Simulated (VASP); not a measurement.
Computed with LDA (Ceperley-Alder, Perdew-Zunger), VASP's LDA PAW potentials (set 64) (plane waves; VASP).

The input files of a VASP run:

File KPOINTS:
```
kpoints
0
Gamma
 1 1 1
0 0 0
```

### INCAR
```
SYSTEM = Ca atom
PREC = Normal; ENCUT = 520; LREAL = .FALSE.
LASPH = .TRUE.; ISYM = 0
EDIFF = 1E-6; NELM = 200; ALGO = All
ISMEAR = 0; SIGMA = 0.01
ISPIN = 2; MAGMOM = 0; NUPDOWN = 0
LWAVE = .FALSE.; LCHARG = .FALSE.; LORBIT = 10
```

POSCAR:
```
Ca atom
1
   12.0000000000     0.0000000000     0.0000000000
    0.0000000000    12.5000000000     0.0000000000
    0.0000000000     0.0000000000    13.0000000000
Ca
1
Direct
  0.0000000000   0.0000000000   0.0000000000
```

POTCAR, in this order: Ca_sv (LDA.64 set). Program: vasp_gam. Read from the step before: WAVECAR.

Output

OSZICAR:
```
       N       E                     dE             d eps       ncg     rms           ort
SDA:   1    -0.291722704344E-02   -0.29172E-02    0.00000E+00     9   0.709E-07   0.000E+00
CGA:   2    -0.291725776151E-02   -0.30718E-07   -0.30061E-07     9   0.792E-08   0.157E-08
   1 F= -.29172578E-02 E0= -.29172578E-02  d E =-.331726E-20  mag=     0.0000
```

OUTCAR:
```
------------------------ aborting loop because EDIFF is reached ----------------------------------------
  FORCE on cell =-STRESS in cart. coord.  units (eV):
  Direction    XX          YY          ZZ          XY          YZ          ZX
  --------------------------------------------------------------------------------------
  Total       -0.0257440     -0.0171028     -0.0134055      0.0000076     -0.0000005     -0.0000098
  in kB       -0.0211520     -0.0140521     -0.0110143      0.0000062     -0.0000004     -0.0000081
  external PRESSURE =      -0.0154062 kB  Pullay stress =       0.0000000 kB
  volume of cell :     1950.00
      direct lattice vectors                 reciprocal lattice vectors
    12.000000000  0.000000000  0.000000000     0.083333333  0.000000000  0.000000000
     0.000000000 12.500000000  0.000000000     0.000000000  0.080000000  0.000000000
     0.000000000  0.000000000 13.000000000     0.000000000  0.000000000  0.076923077
 POSITION                                       TOTAL-FORCE (eV/Angst)
 -----------------------------------------------------------------------------------
      0.00000      0.00000      0.00000         0.000081      0.000030     -0.000103
 -----------------------------------------------------------------------------------
    total drift:                                0.000081      0.000030     -0.000103
  FREE ENERGIE OF THE ION-ELECTRON SYSTEM (eV)
  ---------------------------------------------------
  free  energy   TOTEN  =        -0.0029172578 eV

  energy  without entropy=       -0.0029172578  energy(sigma->0) =       -0.00291726

 total charge

# of ion       s       p       d       tot
------------------------------------------
    1        2.197   5.782   0.000   7.979

 magnetization (x)

# of ion       s       p       d       tot
------------------------------------------
    1       -0.000  -0.000   0.000  -0.000
```
(Selected blocks of OUTCAR.)

The atom is in its closed-shell 4s² singlet ground state.

The cell is a free atom in a box.
